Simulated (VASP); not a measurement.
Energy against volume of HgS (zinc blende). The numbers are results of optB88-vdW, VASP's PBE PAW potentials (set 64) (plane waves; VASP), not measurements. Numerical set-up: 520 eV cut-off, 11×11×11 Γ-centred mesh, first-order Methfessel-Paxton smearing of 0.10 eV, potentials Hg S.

```csv
V (Å³/atom),E (eV/atom)
26.067,-0.12362
26.873,-0.12822
27.679,-0.12481
28.486,-0.11468
```

Problem. Fit these four points and predict the energy of the run at 25.261 Å³/atom.

Solution. A cubic in V^(−2/3), the third-order Birch-Murnaghan form, passes through the four points with V0 = 26.91 Å³/atom and B0 = 53 GPa, and gives -0.1094 eV/atom there. The run gave -0.1094 eV/atom, +0.0 meV/atom from the fit; all five points give B0 = 53 GPa.

The compound is HgS in the zinc blende structure, metacinnabar; cinnabar is the stable form. It was relaxed first, which changed the volume by +8 %.
